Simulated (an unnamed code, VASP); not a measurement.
## Two plane-wave programs on AlC

```
Al C
1.0
     3.19931    0.00000    0.00000
     0.00000    3.19931    0.00000
     0.00000    0.00000    3.19931
Al C
1 1
Direct
  0.00000 0.00000 0.00000
  0.50000 0.50000 0.50000
```

Alike in both runs: task relaxation of cell and atoms; functional PBE; k mesh 6 × 6 × 6; occupations gaussian, width 0.1 eV; no spin polarisation.

```csv
,VASP,unnamed code
version,VASP 6.6.1,unnamed code
potentials or method,"VASP PAW PBE potentials, release 64 (Al, C)","scalar-relativistic, plane waves, PAW"
plane-wave cutoff (eV),600,420
valence electrons in the cell,7,7
```

The unnamed code gave:

| Item | Value |
| --- | --- |
| gap on the k mesh at the Fermi level, each at its own relaxed structure (eV) | none |
| relaxed volume (Å³/atom) | 9.76 |
| relaxed cell length with the largest relative difference (Å) | 2.692 |
| energy change over the relaxation (meV/atom) | -902 |

Task: Which values does VASP return?

Result: gap on the k mesh at the Fermi level, each at its own relaxed structure (eV): none; relaxed volume (Å³/atom): 9.72; relaxed cell length with the largest relative difference (Å): 2.689; energy change over the relaxation (meV/atom): -905.

A gap of «none» marks a metal or a gap that the smearing closes.

Caveats: the volume moved by over 15 % (VASP).

How long it took:

|  | VASP | unnamed code |
| --- | --- | --- |
| wall time | not given | 3.4 s |
| run on | 1 core | 1 thread |
| processor | Intel Xeon Platinum 8488C (Sapphire Rapids) | Arm Neoverse V2 |
| launch command | `mpirun -np 1 vasp_std > vasp.out` | `dft run input.yaml --threads 1 --pin off --max-ram 2560MiB --backend cpu --events-out ev --progress --plain --runs-dir out` |

Each time is that of a single run on a shared host, so it is rough. The unnamed code's time covers its whole relaxation, of 7 steps. The unnamed code was a development build. These times show the scale of the cost.
